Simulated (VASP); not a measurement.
VASP runs on SiNi$_{2}$ (space group Pnma) share one base input (PBE GGA, plane waves, VASP's PBE PAW potentials (set 64)) and change the settings named in each case.

### POSCAR
```
SiNi2
1
    4.8567800000     0.0000000000     0.0000000000
    0.0000000000     3.6433490000     0.0000000000
    0.0000000000     0.0000000000     6.8998400000
Si Ni
4 8
Direct
  0.2908000000   0.2500000000   0.6133400000
  0.7092000000   0.7500000000   0.3866600000
  0.2092000000   0.7500000000   0.1133400000
  0.7908000000   0.2500000000   0.8866600000
  0.4578800000   0.2500000000   0.2927500000
  0.5421200000   0.7500000000   0.7072500000
  0.0421200000   0.7500000000   0.7927500000
  0.9578800000   0.2500000000   0.2072500000
  0.3288500000   0.2500000000   0.9395500000
  0.6711500000   0.7500000000   0.0604500000
  0.1711500000   0.7500000000   0.4395500000
  0.8288500000   0.2500000000   0.5604500000
```

**KPOINTS**
```
Regular mesh
0
G
5 6 4
```

INCAR:
```
ALGO  =  Normal
EDIFF  =  1E-6
ENCUT  =  300
GGA  =  PE
ISIF  =  2
ISMEAR  =  1
LASPH  =  .TRUE.
LCHARG  =  .FALSE.
LMAXMIX  =  4
LREAL  =  .FALSE.
LWAVE  =  .FALSE.
NELM  =  100
PREC  =  Accurate
SIGMA  =  0.1
SYSTEM  =  SiNi2
```

POTCAR, in this order: Si Ni (PBE.64 set). Program: vasp_std.

```tsv
change	E(σ→0) (eV/atom)	pressure (GPa)	largest force (eV/Å)	−TS (eV)
base run	-5.9603	19.37	0.119	-0.0082
NBANDS = 52	-5.9603	19.16	0.118	-0.0082
EDIFF = 1E-03	-5.9604	[?]	[?]	-0.0082
ISPIN = 2, parallel starting moments of 0.1 μB on Ni (base run: no spin polarisation)	-5.9603	19.36	0.119	-0.0082
SIGMA = 0.025	-5.9600	19.51	0.115	-0.0013
KPOINTS 4×5×3 Γ-centred mesh	-5.9566	[?]	[?]	[?]
```

**Question.** Complete the blanks.

**Answer.** 
- EDIFF = 1E-03, pressure (GPa): 24.60
- EDIFF = 1E-03, largest force (eV/Å): 0.123
- KPOINTS 4×5×3 Γ-centred mesh, pressure (GPa): 19.43
- KPOINTS 4×5×3 Γ-centred mesh, largest force (eV/Å): 0.126
- KPOINTS 4×5×3 Γ-centred mesh, −TS (eV): -0.0076

Energies of different potentials or functionals have different zeros.  At 300 eV the pressure can carry a Pulay error. The band count alone moves it from 19.37 to 19.16 GPa at the same energy, so the smaller shift with the k-mesh is within the numerical scatter. The 24.60 GPa at EDIFF = 1E-03 is an artefact of stopping the SCF early.

Left out are runs that ran out of time, are held back, or changed the cell or the kind of run, fixed moments of cells without a moment, rows past the twelfth, gaps on odd meshes, pressures of charged cells and columns that move by less than the noise.

The structure comes from a computed database's SiNi2 entry; how it stands against other phases isn't given here. The cell was not relaxed at this level, forces remain on its atoms, its lattice was scaled by up to 2.5 %.
